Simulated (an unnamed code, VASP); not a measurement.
## Al2Pd (Al-Pd-Al stack, (100) layers): VASP beside the unnamed code

One calculation is typed for both programs; each brings its own data sets. How far apart do they land? The cell is taken from a series of runs on this material, whose earlier steps may have relaxed, scaled, displaced or heated it; both programs get it as it stands.

Program: the unnamed code. Level of theory: plane waves, with VASP 6.6.1 beside it; PBEsol. Results are calculated unless marked as measured.

### 1. Set-up

The cell holds 3 atoms: 2 Al and 1 Pd. Its edges and angles: a = 2.886 Å, b = 2.886 Å, c = 31.580 Å, α = 90.0°, β = 90.0°, γ = 90.0°. It derives from Al2Pd. Vacuum lies along c.

Coordinates:

```
Al Pd
1.0
     2.88628    0.00000    0.00000
     0.00000    2.88628    0.00000
     0.00000    0.00000   31.58000
Al Pd
2 1
Cartesian
  0.0000 0.0000 5.8017
  0.0000 0.0000 9.0883
  1.4431 1.4431 7.4450
```

### 2. VASP: zone-centre phonons, PBEsol

Second derivatives magnify differences that forces hide, and they need a tight electronic threshold.

Lines of VASP's logs that name or quote its potential files are left out.

File INCAR:

```
SYSTEM = Al2Pd
PREC = Accurate
ENCUT = 500
EDIFF = 1E-08
NELM = 120
ISMEAR = -1
SIGMA = 0.1
LREAL = .FALSE.
ALGO = Normal
GGA = PS
NBANDS = 14
LASPH = .TRUE.
LORBIT = 11
LWAVE = .FALSE.
LCHARG = .FALSE.
ISIF = 2
IBRION = 8
GGA_COMPAT = .FALSE.
NELMDL = -8
KPAR = 2
```

File POSCAR:

```
Al2Pd
1.0
    2.8862793373      0.0000000000      0.0000000000
    0.0000000000      2.8862793373      0.0000000000
    0.0000000000      0.0000000000     31.5799999848
Al Pd
2 1
Direct
    0.0000000000      0.0000000000      0.1837152081
    0.0000000000      0.0000000000      0.2877857421
    0.5000000000      0.5000000000      0.2357504751
```

File KPOINTS:

```
Automatic mesh
0
Gamma
16 16 1
0 0 0
```

The projector-augmented-wave data sets are Al and Pd (PBE family, release 64).

Command:

```
$ mpirun -np 2 vasp_std
```

Numbers of over 12 decimals in the logs are rounded to 6 here.

The program printed:

```text
[banner, memory and clock lines left out]
running    2 mpi-ranks, on    1 nodes
 distrk:  each k-point on    1 cores,    2 groups
 distr:  one band on    1 cores,    1 groups

 POSCAR found type information on POSCAR AlPd
 POSCAR found :  2 types and       3 ions
|                                                                             |
|               ----> ADVICE to this user running VASP <----                  |
|                                                                             |
|     You enforced a specific xc type in the INCAR file but a different       |
|     [... a line on the potential file left out ...]
|     I HOPE YOU KNOW WHAT YOU ARE DOING!                                     |
|                                                                             |

 LDA part: xc-table for (Slater+PW92), standard interpolation
 POSCAR, INCAR and KPOINTS ok, starting setup
 FFT: planning ... GRIDC
 FFT: planning ... GRID_SOFT
 FFT: planning ... GRID
 WAVECAR not read
 entering main loop
       N       E                     dE             d eps       ncg     rms          rms(c)
DAV:   1     0.923386572881E+02    0.92339E+02   -0.48149E+03  1260   0.770E+02
DAV:   2    -0.928532852487E+01   -0.10162E+03   -0.92588E+02  1896   0.147E+02
DAV:   3    -0.149600574484E+02   -0.56747E+01   -0.55098E+01  1604   0.415E+01
DAV:   4    -0.150617277452E+02   -0.10167E+00   -0.10149E+00  1700   0.653E+00
DAV:   5    -0.150663091895E+02   -0.45814E-02   -0.45802E-02  2006   0.125E+00
DAV:   6    -0.150664418007E+02   -0.13261E-03   -0.13261E-03  2048   0.159E-01
DAV:   7    -0.150664453650E+02   -0.35644E-05   -0.35640E-05  2042   0.194E-02
DAV:   8    -0.150664455695E+02   -0.20448E-06   -0.20419E-06  2042   0.361E-03    0.987E+00
DAV:   9    -0.144083915603E+02    0.65805E+00   -0.10300E+00  1476   0.946E+00    0.407E+00
DAV:  10    -0.142894708278E+02    0.11892E+00   -0.26676E-01  1446   0.391E+00    0.129E+00
DAV:  11    -0.142625974024E+02    0.26873E-01   -0.11911E-01  1494   0.375E+00    0.471E-01
DAV:  12    -0.142584425542E+02    0.41548E-02   -0.10520E-02  1766   0.836E-01    0.154E-01
DAV:  13    -0.142586997827E+02   -0.25723E-03   -0.10388E-03  1746   0.281E-01    0.898E-02
DAV:  14    -0.142589822787E+02   -0.28250E-03   -0.79898E-04  1428   0.135E-01    0.357E-02
[...]
DAV:  21    -0.142607064987E+02   -0.19317E-04   -0.65286E-07  1386   0.221E-03    0.443E-04
DAV:  22    -0.142607101318E+02   -0.36331E-05   -0.14987E-07  1378   0.804E-04    0.177E-04
DAV:  23    -0.142607148301E+02   -0.46983E-05   -0.15958E-07  1256   0.780E-04    0.119E-04
DAV:  24    -0.142607157187E+02   -0.88860E-06   -0.17307E-08  1402   0.312E-04    0.124E-04
DAV:  25    -0.142607166119E+02   -0.89321E-06   -0.72812E-09  1204   0.253E-04    0.367E-05
DAV:  26    -0.142607167080E+02   -0.96149E-07   -0.38507E-10  1158   0.105E-04    0.253E-05
DAV:  27    -0.142607168094E+02   -0.10142E-06   -0.77444E-10   936   0.815E-05    0.633E-06
DAV:  28    -0.142607168136E+02   -0.41907E-08   -0.45276E-11  1068   0.467E-05
   1 F= -.14260717E+02 E0= -.14230821E+02  d E =-.597910E-01
 Linear response reoptimize wavefunctions to high precision
DAV:   1    -0.142607168184E+02   -0.47805E-08   -0.66655E-11   964   0.317E-05
DAV:   2    -0.142607168183E+02    0.57298E-10    0.24203E-11  1086   0.204E-05
 Linear response DOF=           4
 Linear response progress:
  Degree of freedom:   1/  4
       N       E                     dE             d eps       ncg     rms          rms(c)
RMM:   1    -0.426223305709E-02   -0.42622E-02   -0.29486E-03  5111   0.422E-01
RMM:   2    -0.395605740718E-02    0.30618E-03   -0.16907E-04  3553   0.915E-02    0.406E-02
RMM:   3    -0.391832902343E-02    0.37728E-04   -0.30988E-05  3608   0.339E-02    0.230E-02
RMM:   4    -0.390636820576E-02    0.11961E-04   -0.20854E-05  3815   0.254E-02    0.415E-03
RMM:   5    -0.390293248862E-02    0.34357E-05   -0.81390E-07  4023   0.661E-03    0.171E-03
RMM:   6    -0.390205273808E-02    0.87975E-06   -0.42479E-07  4052   0.251E-03    0.968E-04
RMM:   7    -0.390142184251E-02    0.63090E-06   -0.32657E-08  4019   0.125E-03    0.314E-04
RMM:   8    -0.390143673825E-02   -0.14896E-07    0.18445E-08  4093   0.399E-04    0.226E-04
RMM:   9    -0.390143186252E-02    0.48757E-08   -0.10927E-08  4009   0.216E-04    0.545E-05
 first order change of Fermi-energy   0.69688E-03
 force on displaced ion       1 direction 1 :  -2.375   0.000   0.001
 Linear response progress:
  Degree of freedom:   2/  4
       N       E                     dE             d eps       ncg     rms          rms(c)
RMM:   1    -0.175536468788E-01   -0.17554E-01    0.56871E-03  3016   0.600E-01
RMM:   2    -0.176293985045E-01   -0.75752E-04   -0.55067E-04  1960   0.124E-01    0.130E-01
RMM:   3    -0.178763518392E-01   -0.24695E-03   -0.25866E-04  2214   0.681E-02    0.823E-02
RMM:   4    -0.176791946169E-01    0.19716E-03   -0.44144E-04  2292   0.909E-02    0.570E-02
RMM:   5    -0.175734196053E-01    0.10578E-03   -0.64641E-05  2191   0.439E-02    0.203E-02
RMM:   6    -0.175759759518E-01   -0.25563E-05   -0.12306E-05  2163   0.239E-02    0.591E-03
RMM:   7    -0.175607478355E-01    0.15228E-04   -0.21054E-06  2179   0.806E-03    0.849E-04
RMM:   8    -0.175607756903E-01   -0.27855E-07   -0.47193E-08  2253   0.157E-03    0.677E-04
RMM:   9    -0.175613105402E-01   -0.53485E-06   -0.17995E-08  2255   0.527E-04    0.137E-04
RMM:  10    -0.175616172525E-01   -0.30671E-06   -0.43752E-09  2318   0.263E-04    0.752E-05
RMM:  11    -0.175621551002E-01   -0.53785E-06   -0.25669E-08  2332   0.281E-04    0.662E-05
RMM:  12    -0.175623645678E-01   -0.20947E-06   -0.48190E-09  2390   0.131E-04    0.434E-05
RMM:  13    -0.175625208384E-01   -0.15627E-06   -0.72836E-09  2384   0.126E-04    0.142E-05
RMM:  14    -0.175625055001E-01    0.15338E-07   -0.87943E-09  2371   0.412E-05    0.679E-06
RMM:  15    -0.175625255593E-01   -0.20059E-07   -0.34141E-09  2359   0.181E-05    0.369E-06
RMM:  16    -0.175625238980E-01    0.16613E-08   -0.46780E-10  2299   0.966E-06    0.241E-06
 first order change of Fermi-energy   0.31263E+00
 force on displaced ion       1 direction 3 :  -0.000   0.000  -3.458
 Linear response progress:
  Degree of freedom:   3/  4
       N       E                     dE             d eps       ncg     rms          rms(c)
RMM:   1    -0.248722425978E+00   -0.24872E+00   -0.25569E-01  3927   0.352E+00
RMM:   2    -0.248334591182E+00    0.38783E-03   -0.39340E-03  3489   0.428E-01    0.108E-01
RMM:   3    -0.248406672033E+00   -0.72081E-04   -0.17492E-04  3555   0.925E-02    0.598E-02
RMM:   4    -0.248759551525E+00   -0.35288E-03   -0.33846E-04  3676   0.109E-01    0.119E-02
RMM:   5    -0.248680051614E+00    0.79500E-04   -0.11670E-05  3652   0.245E-02    0.515E-03
RMM:   6    -0.248663387640E+00    0.16664E-04   -0.67080E-07  3843   0.493E-03    0.161E-03
RMM:   7    -0.248635043535E+00    0.28344E-04   -0.90540E-08  3867   0.194E-03    0.171E-04
RMM:   8    -0.248631733430E+00    0.33101E-05   -0.67190E-09  4036   0.482E-04    0.979E-05
RMM:   9    -0.248630992149E+00    0.74128E-06   -0.38984E-10  4015   0.165E-04    0.612E-05
RMM:  10    -0.248631466661E+00   -0.47451E-06   -0.57539E-10  4029   0.103E-04    0.737E-06
RMM:  11    -0.248631643444E+00   -0.17678E-06   -0.15508E-09  4197   0.319E-05    0.760E-06
RMM:  12    -0.248631553335E+00    0.90108E-07   -0.24087E-09  4035   0.159E-05    0.237E-06
RMM:  13    -0.248631519914E+00    0.33422E-07   -0.13168E-09  3999   0.148E-05    0.203E-06
RMM:  14    -0.248631536436E+00   -0.16522E-07   -0.21626E-09  3803   0.106E-05    0.481E-07
RMM:  15    -0.248631553693E+00   -0.17258E-07   -0.35303E-09  3535   0.944E-06    0.643E-07
RMM:  16    -0.248631548046E+00    0.56471E-08   -0.50983E-10  2650   0.842E-06    0.386E-07
 first order change of Fermi-energy  -0.34237E-02
 force on displaced ion       3 direction 1 :  -4.145   0.000   0.000
 Linear response progress:
  Degree of freedom:   4/  4
       N       E                     dE             d eps       ncg     rms          rms(c)
RMM:   1    -0.301211321861E+00   -0.30121E+00   -0.27507E-01  2304   0.362E+00
RMM:   2    -0.297068056909E+00    0.41433E-02   -0.56488E-03  1955   0.503E-01    0.119E-01
RMM:   3    -0.297136081813E+00   -0.68025E-04   -0.33204E-04  2217   0.110E-01    0.704E-02
RMM:   4    -0.297411770536E+00   -0.27569E-03   -0.33354E-04  2219   0.754E-02    0.574E-02
RMM:   5    -0.297373499009E+00    0.38272E-04   -0.19753E-04  2180   0.751E-02    0.893E-03
RMM:   6    -0.297302837048E+00    0.70662E-04   -0.48042E-06  2238   0.148E-02    0.523E-03
RMM:   7    -0.297230479902E+00    0.72357E-04   -0.39425E-07  2143   0.427E-03    0.605E-04
RMM:   8    -0.297236134823E+00   -0.56549E-05   -0.36837E-08  2289   0.108E-03    0.314E-04
RMM:   9    -0.297230394058E+00    0.57408E-05   -0.40501E-08  2244   0.703E-04    0.180E-04
RMM:  10    -0.297230339534E+00    0.54524E-07   -0.34655E-08  2290   0.409E-04    0.120E-04
RMM:  11    -0.297232232318E+00   -0.18928E-05   -0.90492E-09  2300   0.293E-04    0.860E-05
RMM:  12    -0.297233059087E+00   -0.82677E-06   -0.46022E-09  2341   0.150E-04    0.788E-05
RMM:  13    -0.297231810413E+00    0.12487E-05   -0.25048E-09  2312   0.221E-04    0.423E-05
RMM:  14    -0.297232314736E+00   -0.50432E-06    0.23461E-08  2339   0.157E-04    0.138E-05
RMM:  15    -0.297232105382E+00    0.20935E-06    0.23321E-08  2406   0.508E-05    0.842E-06
RMM:  16    -0.297232064878E+00    0.40505E-07    0.22707E-10  2376   0.381E-05    0.746E-06
RMM:  17    -0.297232229356E+00   -0.16448E-06    0.27578E-09  2361   0.298E-05    0.479E-06
RMM:  18    -0.297232183049E+00    0.46308E-07    0.65446E-09  2284   0.139E-05    0.135E-06
RMM:  19    -0.297232155499E+00    0.27549E-07    0.21853E-09  2233   0.107E-05    0.104E-06
RMM:  20    -0.297232167130E+00   -0.11631E-07    0.20724E-09  2023   0.869E-06    0.133E-07
RMM:  21    -0.297232166855E+00    0.27510E-09    0.63532E-10  1422   0.743E-06    0.802E-08
 first order change of Fermi-energy  -0.37583E-03
 force on displaced ion       3 direction 3 :   0.000   0.000  -3.448
 Linear response finished
```

From OUTCAR (step 2):

```text
ion  position               nearest neighbor table
   1  0.000  0.000  0.184-   3 2.62   3 2.62   3 2.62   3 2.62   2 3.29
   2  0.000  0.000  0.288-   3 2.62   3 2.62   3 2.62   3 2.62   1 3.29
   3  0.500  0.500  0.236-   1 2.62   2 2.62   1 2.62   2 2.62   1 2.62   2 2.62   1 2.62   2 2.62

  LATTYP: Found a simple tetragonal cell.
 ALAT       =     2.8862793373
 C/A-ratio  =    10.9414219118

 Subroutine GETGRP returns: Found 16 space group operations
 (whereof  8 operations were pure point group operations)

The static configuration has the point symmetry C_4v.
 The point group associated with its full space group is D_4h.

 Found     45 irreducible k-points:

   k-points           NKPTS =     45   k-points in BZ     NKDIM =     45   number of bands    NBANDS=     14

   dimension x,y,z NGX =    24 NGY =   24 NGZ =  240
   dimension x,y,z NGXF=    48 NGYF=   48 NGZF=  480

   ENCUT  =  500.0 eV  36.75 Ry    6.06 a.u.   5.26  5.26 57.58*2*pi/ulx,y,z

   NELECT =      16.0000    total number of electrons

 k-points in reciprocal lattice and weights: Automatic mesh
   0.00000000  0.00000000  0.00000000       0.004
   0.06250000  0.00000000  0.00000000       0.016
   0.12500000  0.00000000  0.00000000       0.016
   0.18750000  0.00000000  0.00000000       0.016
   0.25000000  0.00000000  0.00000000       0.016
   0.31250000  0.00000000  0.00000000       0.016
   0.37500000  0.00000000  0.00000000       0.016
   0.43750000  0.00000000  0.00000000       0.016
   0.50000000  0.00000000  0.00000000       0.008
[...]
0.50000000  0.43750000  0.00000000       0.016
   0.50000000  0.50000000  0.00000000       0.004

 average (electrostatic) potential at core
       1 -82.4628       2 -82.4628       3 -83.2287

  Total        0.0029371      0.0029371      0.1269901      0.0000000      0.0000000      0.0000000
  in kB        0.0178871      0.0178871      0.7733779      0.0000000      0.0000000      0.0000000
  external PRESSURE =       0.2697174 kB  Pullay stress =       0.0000000 kB

  energy-cutoff  :      500.00
  volume of cell :      263.08
      direct lattice vectors                 reciprocal lattice vectors
     2.886279337  0.000000000  0.000000000     0.346466812  0.000000000  0.000000000
     0.000000000  2.886279337  0.000000000     0.000000000  0.346466812  0.000000000
     0.000000000  0.000000000 31.579999985     0.000000000  0.000000000  0.031665611

 POSITION                                       TOTAL-FORCE (eV/Angst)
 -----------------------------------------------------------------------------------
      0.00000      0.00000      5.80173        -0.000000     -0.000000     -0.040281
      0.00000      0.00000      9.08827         0.000000      0.000000      0.040281
      1.44314      1.44314      7.44500         0.000000      0.000000     -0.000000
 -----------------------------------------------------------------------------------
    total drift:                                0.000000     -0.000000      0.000037

 Eigenvectors and eigenvalues of the dynamical matrix
 ----------------------------------------------------

   1 f  =    6.861104 THz    43.109585 2PiTHz  228.861780 cm-1    28.375232 meV
             X         Y         Z           dx          dy          dz
      0.000000  0.000000  5.801726     0.000000    0.000000   -0.707107
      0.000000  0.000000  9.088274     0.000000    0.000000    0.707107
      1.443140  1.443140  7.445000     0.000000   -0.000000   -0.000000

   2 f  =    5.314606 THz    33.392657 2PiTHz  177.276190 cm-1    21.979436 meV
             X         Y         Z           dx          dy          dz
      0.000000  0.000000  5.801726     0.575765   -0.000000   -0.000000
      0.000000  0.000000  9.088274     0.575765    0.000000    0.000000
      1.443140  1.443140  7.445000    -0.580509   -0.000000    0.000000

   3 f  =    5.314606 THz    33.392657 2PiTHz  177.276190 cm-1    21.979436 meV
             X         Y         Z           dx          dy          dz
      0.000000  0.000000  5.801726     0.000000    0.575765   -0.000000
      0.000000  0.000000  9.088274     0.000000    0.575765   -0.000000
      1.443140  1.443140  7.445000    -0.000000   -0.580509    0.000000

   4 f  =    4.929269 THz    30.971511 2PiTHz  164.422716 cm-1    20.385809 meV
             X         Y         Z           dx          dy          dz
      0.000000  0.000000  5.801726     0.685223    0.174556   -0.000000
      0.000000  0.000000  9.088274    -0.685223   -0.174556    0.000000
      1.443140  1.443140  7.445000     0.000000   -0.000000    0.000000

   5 f  =    4.929269 THz    30.971511 2PiTHz  164.422716 cm-1    20.385809 meV
             X         Y         Z           dx          dy          dz
      0.000000  0.000000  5.801726    -0.174556    0.685223    0.000000
      0.000000  0.000000  9.088274     0.174556   -0.685223   -0.000000
      1.443140  1.443140  7.445000    -0.000000    0.000000    0.000000

   6 f  =    4.847266 THz    30.456267 2PiTHz  161.687373 cm-1    20.046670 meV
             X         Y         Z           dx          dy          dz
      0.000000  0.000000  5.801726     0.000000    0.000000    0.575748
      0.000000  0.000000  9.088274     0.000000    0.000000    0.575748
      1.443140  1.443140  7.445000     0.000000   -0.000000   -0.580542

   7 f/i=    0.002920 THz     0.018349 2PiTHz    0.097410 cm-1     0.012077 meV
             X         Y         Z           dx          dy          dz
      0.000000  0.000000  5.801726     0.000000    0.000000    0.410505
      0.000000  0.000000  9.088274     0.000000    0.000000    0.410505
      1.443140  1.443140  7.445000     0.000000    0.000000    0.814231

   8 f/i=    0.002986 THz     0.018760 2PiTHz    0.099593 cm-1     0.012348 meV
             X         Y         Z           dx          dy          dz
      0.000000  0.000000  5.801726    -0.406524   -0.056860    0.000000
      0.000000  0.000000  9.088274    -0.406524   -0.056860    0.000000
      1.443140  1.443140  7.445000    -0.806404   -0.112790    0.000000

   9 f/i=    0.002986 THz     0.018760 2PiTHz    0.099593 cm-1     0.012348 meV
             X         Y         Z           dx          dy          dz
      0.000000  0.000000  5.801726    -0.056860    0.406524   -0.000000
      0.000000  0.000000  9.088274    -0.056860    0.406524   -0.000000
      1.443140  1.443140  7.445000    -0.112790    0.806404   -0.000000

 ELASTIC MODULI CONTR FROM IONIC RELAXATION (kBar)
 Direction    XX          YY          ZZ          XY          YZ          ZX
 --------------------------------------------------------------------------------
 XX        -179.7773   -179.7773   -174.4457      0.0000      0.0000     -0.0000
 YY        -179.7773   -179.7773   -174.4457      0.0000      0.0000     -0.0000
 ZZ        -174.4457   -174.4457   -169.2723      0.0000      0.0000     -0.0000
 XY           0.0000      0.0000      0.0000      0.0000      0.0000      0.0000
 YZ           0.0000      0.0000      0.0000      0.0000    -81.5369      0.0000
 ZX          -0.0000     -0.0000     -0.0000      0.0000      0.0000    -90.3193
 --------------------------------------------------------------------------------
```

(Continued in part 2 of 2.)

[Lines on the potential files, build, host, timing and source positions are cut from VASP's logs without a mark.]

[Logs are printed without paths, hosts, clocks, repeated set-up lines and the standing remarks that a program may print on its own settings, such as how far it seeks lower states.]

[Hosts, paths, dates, database ids (printed as entryN), source tags and the programs' standing remarks are cut or masked in the printed files.]

[VASP runs that did not converge can be left out without a line of their own.]
